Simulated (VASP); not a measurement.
```yaml
crystal:
  lattice:
    - [2.89000, 0.00000, 0.00000]
    - [0.00000, 2.89000, 0.00000]
    - [0.00000, 0.00000, 2.89000]
  atoms:
    - { symbol: Al, position: [0.50000, 0.50000, 0.50000] }
    - { symbol: Ni, position: [0.00000, 0.00000, 0.00000] }
```

The base run (VASP): PBE GGA, plane waves, VASP's PBE PAW potentials (set 64). Settings: 400 eV cut-off, 11×11×11 Γ-centred mesh, first-order Methfessel-Paxton smearing of 0.10 eV, potentials Al Ni.

The base run took about 4 core-seconds. Times come from single runs on busy shared machines, so they are rough: good to a factor of about 2.

Pressures at a finite cut-off, here 400 eV in the base run, hold a Pulay part. The rows at 520 and 800 eV with the base run's potentials show its size.

```
setting                                       cost over the base run  electronic steps  bands  pressure (GPa)
--------------------------------------------  ----------------------  ----------------  -----  --------------
base run                                                   reference                13     10            0.48
ENCUT = 520                                     within a factor of 2                13     10            0.77
ENCUT = 520, POTCAR Al_GW Ni (PBE.64 set)       within a factor of 2                13     10            0.59
ENCUT = 520, POTCAR Al Ni_pv (PBE.64 set)       within a factor of 2                13     13           -0.43
ENCUT = 800                                            about 2 times                13     10            0.78
ENCUT = 800, POTCAR Al_sv_GW Ni (PBE.64 set)                     ___               ___    ___             ___
```

Complete the blanks.

- ENCUT = 800, POTCAR Al_sv_GW Ni (PBE.64 set), cost over the base run: about 4 times
- ENCUT = 800, POTCAR Al_sv_GW Ni (PBE.64 set), electronic steps: 15
- ENCUT = 800, POTCAR Al_sv_GW Ni (PBE.64 set), bands: 14
- ENCUT = 800, POTCAR Al_sv_GW Ni (PBE.64 set), pressure (GPa): 0.22

Left out are runs that failed, have no time on record or changed the cell.

The compound is NiAl in the CsCl type structure. The cell was not relaxed at this level.
